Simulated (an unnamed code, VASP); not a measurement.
# Cross-check of ZrSnSeS3 (1T-SnS2 under 1T-ZrSSe, AA') between VASP and the unnamed code, part 2 of 2

Aim: how closely do two programs agree when they are given the same cell, functional and k mesh? Of the first pair: The structure shown is the start of the unnamed-code relaxation below; VASP solves that cell, so the two are compared at the walk's first step.

VASP 6.6.1 and the unnamed code.

So far: The structure; the unnamed code: relaxation, PBE with D3(BJ); VASP: single point, PBE with D3(BJ), start cell, pair 1.

### Step 3. VASP: single point, PBE with D3(BJ), start cell, pair 1 (continued)

Level of this step: PBE with D3(BJ); plane waves and PAW (S, Sn_d, Se, Zr_sv) (VASP).

Numbers of over 12 decimals in the logs are rounded to 6 here.

OUTCAR, selected parts (step 3):

```text
ion  position               nearest neighbor table
   1  0.667  0.333  0.414-   4 2.33   4 2.33   4 2.33
   2  0.333  0.667  0.452-   4 2.33   4 2.33   4 2.33
   3  0.000  0.000  0.586-   6 2.64   6 2.64   6 2.64
   4  0.000  0.000  0.433-   1 2.33   1 2.33   1 2.33   2 2.33   2 2.33   2 2.33
   5  0.667  0.333  0.516-   6 2.79   6 2.79   6 2.79
   6  0.333  0.667  0.554-   3 2.64   3 2.64   3 2.64   5 2.79   5 2.79   5 2.79

  LATTYP: Found a hexagonal cell.
 ALAT       =     3.7200000000
 C/A-ratio  =    12.7331787634

 Subroutine GETGRP returns: Found  6 space group operations
 (whereof  6 operations were pure point group operations)

The static configuration has the point symmetry C_3v.

 Found     19 irreducible k-points:

   k-points           NKPTS =     19   k-points in BZ     NKDIM =     19   number of bands    NBANDS=     31

   dimension x,y,z NGX =    24 NGY =   24 NGZ =  320
   dimension x,y,z NGXF=    48 NGYF=   48 NGZF=  640

   ENCUT  =  400.0 eV  29.40 Ry    5.42 a.u.   6.07  6.07 77.24*2*pi/ulx,y,z

   NELECT =      50.0000    total number of electrons

 k-points in reciprocal lattice and weights: Automatic mesh
   0.00000000  0.00000000  0.00000000       0.007
   0.08333333  0.00000000  0.00000000       0.042
   0.16666667  0.00000000  0.00000000       0.042
   0.25000000 -0.00000000  0.00000000       0.042
   0.33333333 -0.00000000  0.00000000       0.042
   0.41666667  0.00000000  0.00000000       0.042
   0.50000000 -0.00000000  0.00000000       0.021
   0.08333333  0.08333333  0.00000000       0.042
   0.16666667  0.08333333  0.00000000       0.083
[...]
0.33333333  0.25000000  0.00000000       0.083
   0.33333333  0.33333333  0.00000000       0.014

 dipolmoment           0.000000      0.000000      0.011537 electrons x Angstroem

 average (electrostatic) potential at core
       1 -94.2376       2 -94.2473       3 -94.0212       4-110.2177       5 -60.5151
       6 -87.6583

 E-fermi :  -2.9092

 k-point     1 :       0.0000    0.0000    0.0000
  band No.  band energies     occupation
    ...
     21      -5.4861      2.00000
     22      -4.9942      2.00000
     23      -4.0392      2.00000
     24      -3.0429      1.87081
     25      -3.0429      1.87081
     26      -1.8478      0.00000
     27      -1.8478      0.00000
     28      -1.8144      0.00000
     29      -1.4453      0.00000
     30       0.2047      0.00000
    ...

 k-point     2 :       0.0833    0.0000    0.0000
  band No.  band energies     occupation
    ...
     21      -5.1126      2.00000
     22      -4.5301      2.00000
     23      -3.8130      2.00000
     24      -3.5633      2.00000
     25      -3.2526      1.99792
     26      -1.8301      0.00000
     27      -1.6151      0.00000
     28      -1.4362      0.00000
     29      -1.2137      0.00000
     30       0.2554      0.00000
    ...

 k-point     3 :       0.1667    0.0000    0.0000
  band No.  band energies     occupation
    ...
     21      -4.5864      2.00000
     22      -4.5396      2.00000
     23      -4.1104      2.00000
     24      -3.5988      2.00000
     25      -3.5311      1.99999
     26      -1.9998      0.00000
     27      -1.2053      0.00000
     28      -1.0174      0.00000
     29      -0.7461      0.00000
     30       0.3387      0.00000
    ...

 Edisp (eV)   -1.82330

  Total      14.56465    14.56465     5.92920     0.00000     0.00000     0.00000
  in kB      41.10686    41.10687    16.73440     0.00000     0.00000     0.00000
  external pressure =       32.98 kB  Pullay stress =        0.00 kB

  energy-cutoff  :      400.00
  volume of cell :      567.67
      direct lattice vectors                 reciprocal lattice vectors
     3.720000000  0.000000000  0.000000000     0.268817204  0.155201661  0.000000000
    -1.860000000  3.221615000  0.000000000     0.000000000  0.310403323  0.000000000
     0.000000000  0.000000000 47.367425000     0.000000000  0.000000000  0.021111555

 POSITION                                       TOTAL-FORCE (eV/Angst)
 -----------------------------------------------------------------------------------
      1.86000      1.07387     19.60000         0.000000     -0.000000     -5.806088
     -0.00000      2.14774     21.41517         0.000000     -0.000000      5.781695
      0.00000      0.00000     27.76742         0.000000      0.000000     -1.335263
      0.00000      0.00000     20.50758         0.000000      0.000000      0.059943
      1.86000      1.07387     24.46517         0.000000      0.000000      1.284104
     -0.00000      2.14774     26.23985        -0.000000      0.000000      0.015609
 -----------------------------------------------------------------------------------
    total drift:                               -0.000000      0.000466      0.001882

  FREE ENERGIE OF THE ION-ELECTRON SYSTEM (eV)
  ---------------------------------------------------
  free  energy   TOTEN  =       -31.9380446366 eV

  energy  without entropy=      -31.9371804848  energy(sigma->0) =      -31.93761256

 vacuum level on the upper side and lower side of the slab         2.734         2.560

 total charge
# of ion       s       p       d       tot
------------------------------------------
    1        1.361   2.525   0.000   3.886
    2        1.362   2.523   0.000   3.885
    3        1.347   2.367   0.000   3.714
    4        1.024   1.386  10.363  12.774
    5        1.471   2.337   0.025   3.832
    6        2.161   6.001   1.384   9.546
--------------------------------------------------
tot          8.725  17.139  11.772  37.636

[... 3 further parts left out ...]
```

### Step 4. Side by side

Known differences besides the potentials themselves: the unnamed code cuts the interaction across the vacuum, VASP repeats the sheet with a dipole correction (LDIPOL); the data sets hold 60 valence electrons in the unnamed code (on its default PAW (the set named soft_2) files) and 50 in VASP; the cutoff is 420 eV in the unnamed code and 400 eV in VASP. Total energies have different zeros and are not compared.

Forces (eV/Å; atoms numbered as in POSCAR):

```
atom       unnamed x, y, z          VASP x, y, z
  S1  0.000, 0.000, -5.825  0.000, 0.000, -5.806
  S2   0.000, 0.000, 5.802   0.000, 0.000, 5.782
  S3  0.000, 0.000, -1.344  0.000, 0.000, -1.335
 Sn4   0.000, 0.000, 0.059   0.000, 0.000, 0.060
 Se5   0.000, 0.000, 1.297   0.000, 0.000, 1.284
 Zr6   0.000, 0.000, 0.011   0.000, 0.000, 0.016
```

The forces differ by 7.6 meV/Å r.m.s., which is 0.4 % of the r.m.s. force of 1.980 eV/Å (both taken over all components). Where the cell holds vacuum, a pressure given here is an average over it and none of the material.

### Step 5. The unnamed code: relaxation, PBE with D3(BJ)

This run makes the geometry at which the two programs are then compared.

The structure compared here is the end of the unnamed-code relaxation.

This is the run of step 2 again, met here at its other cell.

### Step 6. VASP: single point, PBE with D3(BJ), relaxed cell, pair 2

The same cell, functional, mesh and smearing now go to VASP, with its own data sets.

File INCAR:

```
SYSTEM = ZrSnSeS3
PREC = Accurate
ENCUT = 400
EDIFF = 1E-06
NELM = 120
ISMEAR = -1
SIGMA = 0.05
LREAL = .FALSE.
ALGO = Normal
GGA = PE
IVDW = 12
NBANDS = 31
LASPH = .TRUE.
LORBIT = 11
LWAVE = .FALSE.
LCHARG = .FALSE.
ISIF = 2
LDIPOL = .TRUE.
IDIPOL = 3
DIPOL = 0.5 0.5 0.493
LVHAR = .TRUE.
GGA_COMPAT = .FALSE.
EFERMI = MIDGAP
NELMDL = -8
KPAR = 2
```

File POSCAR:

```
ZrSnSeS3
1.0
    3.6817277376      0.0000000000      0.0000000000
   -1.8408638688      3.1884697506      0.0000000000
    0.0000000000      0.0000000000     47.3674246218
S Sn Se Zr
3 1 1 1
Direct
    0.6666666667      0.3333333333      0.3979233009
    0.3333333333      0.6666666667      0.4602795845
    0.0000000000      0.0000000000      0.5875481126
    0.0000000000      0.0000000000      0.4291131537
    0.6666666667      0.3333333333      0.5228741047
    0.3333333333      0.6666666667      0.5577779113
```

File KPOINTS:

```
Automatic mesh
0
Gamma
12 12 1
0 0 0
```

PAW data sets: S, Sn_d, Se and Zr_sv (PBE family, release 64).

Started as:

```bash
mpirun -np 2 vasp_std
```

The program printed:

```text
[... set-up lines as in an earlier step ...]
 entering main loop
       N       E                     dE             d eps       ncg     rms          rms(c)
DAV:   1     0.451612330202E+03    0.45161E+03   -0.17990E+04  1362   0.103E+03
DAV:   2     0.252878985989E+02   -0.42632E+03   -0.41796E+03  1666   0.277E+02
DAV:   3    -0.319830683281E+02   -0.57271E+02   -0.56970E+02  1550   0.119E+02
DAV:   4    -0.358183762421E+02   -0.38353E+01   -0.38239E+01  2086   0.278E+01
[...]
DAV:  26    -0.336645736940E+02   -0.23377E-05   -0.27926E-08   918   0.735E-04    0.320E-04
DAV:  27    -0.336645789625E+02   -0.52685E-05   -0.17431E-07   934   0.928E-04    0.475E-04
DAV:  28    -0.336645792194E+02   -0.25686E-06   -0.16255E-08   897   0.610E-04
   1 F= -.35436557E+02 E0= -.35436468E+02  d E =-.177847E-03
```

Parts of OUTCAR (step 6):

```text
 Edisp (eV)   -1.77198

  Total      -0.09059    -0.09059    -0.03530    -0.00000    -0.00000    -0.00000
  in kB      -0.26103    -0.26103    -0.10172    -0.00000    -0.00000    -0.00000
  external pressure =       -0.21 kB  Pullay stress =        0.00 kB

 POSITION                                       TOTAL-FORCE (eV/Angst)
 -----------------------------------------------------------------------------------
      1.84086      1.06282     18.84860        -0.000000      0.000000      0.003874
     -0.00000      2.12565     21.80226        -0.000000      0.000000     -0.003921
      0.00000      0.00000     27.83064         0.000000      0.000000      0.011816
      0.00000      0.00000     20.32598        -0.000000      0.000000     -0.000491
      1.84086      1.06282     24.76720        -0.000000      0.000000     -0.017402
     -0.00000      2.12565     26.42050         0.000000     -0.000000      0.006123
 -----------------------------------------------------------------------------------
    total drift:                                0.000000     -0.000001     -0.000709

  FREE ENERGIE OF THE ION-ELECTRON SYSTEM (eV)
  ---------------------------------------------------
  free  energy   TOTEN  =       -35.4365566394 eV

  energy  without entropy=      -35.4363787925  energy(sigma->0) =      -35.43646772

[... 1 part as in an earlier step ...]

[... 2 further parts left out ...]
[key lines of the parts left out:]
E-fermi :  -2.8652
```

### Step 7. Comparison

What differs besides the data sets and the points named for the pairs above, as far as they apply: the data sets hold 60 valence electrons in the unnamed code (on its default PAW (the set named soft_2) files) and 50 in VASP. Total energies have different zeros and are not compared.

Both answers:

| quantity | unnamed code | VASP | difference |
| --- | --- | --- | --- |
| gap on the k mesh (eV) | 0.501 | 0.501 | -0.001 |

The largest component of a force difference here is 18 meV/Å. A gap on the mesh is an upper bound, since the band edges may lie between its points. Where the cell holds vacuum, a pressure given here is an average over it and none of the material.

### Step 8. What came out

- r.m.s. force difference (single point, PBE with D3(BJ), start cell, pair 1): 0.38 % of the r.m.s. force
- difference in gap on the k mesh (single point, PBE with D3(BJ), relaxed cell, pair 2): -5.4e-4 eV

**Reading.** The r.m.s. force difference is 0.38 % of the r.m.s. force (single point, PBE with D3(BJ), start cell, pair 1), within the 3 % picked in this series as the mark of a large difference. The data sets hold unlike numbers of valence electrons (60 in the unnamed code and 50 in VASP), so part of the differences may come from the potentials. Such differences can come from data sets, numerical settings and the points named under the comparisons, not from the functional's error against experiment.

[Lines on the potential files, build, host, timing and source positions are cut from VASP's logs without a mark.]

[Logs are printed without paths, hosts, clocks, repeated set-up lines and the standing remarks that a program may print on its own settings, such as how far it seeks lower states.]

[Hosts, paths, dates, database ids (printed as entryN), source tags and the programs' standing remarks are cut or masked in the printed files.]

[VASP runs that did not converge can be left out without a line of their own.]
